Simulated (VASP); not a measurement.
OSZICAR of a VASP run on SnSe2:

### OSZICAR
```
       N       E                     dE             d eps       ncg     rms          rms(c)
DAV:   1     0.162010736750E+03    0.16201E+03   -0.98308E+03   443   0.123E+03
DAV:   2     0.731005243670E+00   -0.16128E+03   -0.15910E+03   533   0.312E+02
DAV:   3    -0.129316737027E+02   -0.13663E+02   -0.13463E+02   543   0.990E+01
DAV:   4    -0.132799180541E+02   -0.34824E+00   -0.34799E+00   572   0.175E+01
DAV:   5    -0.132859290142E+02   -0.60110E-02   -0.60106E-02   633   0.212E+00    0.513E+00
DAV:   6    -0.130410017152E+02    0.24493E+00   -0.54088E-01   634   0.877E+00    0.328E+00
DAV:   7    -0.130141955440E+02    0.26806E-01   -0.14821E-01   574   0.298E+00    0.927E-01
DAV:   8    -0.130119549984E+02    0.22405E-02   -0.11875E-02   541   0.119E+00    0.255E-01
DAV:   9    -0.130119996047E+02   -0.44606E-04   -0.11392E-03   502   0.258E-01    0.754E-02
DAV:  10    -0.130120075552E+02   -0.79506E-05   -0.10016E-04   631   0.729E-02    0.290E-02
DAV:  11    -0.130120225271E+02   -0.14972E-04   -0.24535E-05   488   0.301E-02    0.510E-03
DAV:  12    -0.130120238524E+02   -0.13252E-05   -0.23481E-06   530   0.115E-02    0.446E-03
DAV:  13    -0.130120244155E+02   -0.56306E-06   -0.93034E-07   361   0.673E-03
   1 F= -.13012024E+02 E0= -.13011126E+02  d E =-.179701E-02
```

**Question.** Which electronic solver shows in the log?

**Answer.** It is blocked Davidson (ALGO = Normal, or the opening steps of other solvers). The INCAR had ALGO = Normal.

**Question.** Can the final energy be trusted as converged?

**Answer.** Self-consistency was reached. It stopped with EDIFF = 1E-6, NELM = 100 (PBEsol GGA, plane waves, VASP's PBE PAW potentials (set 64)).  The vacuum is only 3 Å thick, though, so neighbouring sheets interact and the energy isn't that of an isolated sheet.

The cell is a sheet with a thin vacuum, built from a generated structure with its atoms displaced from their symmetric sites and not relaxed.
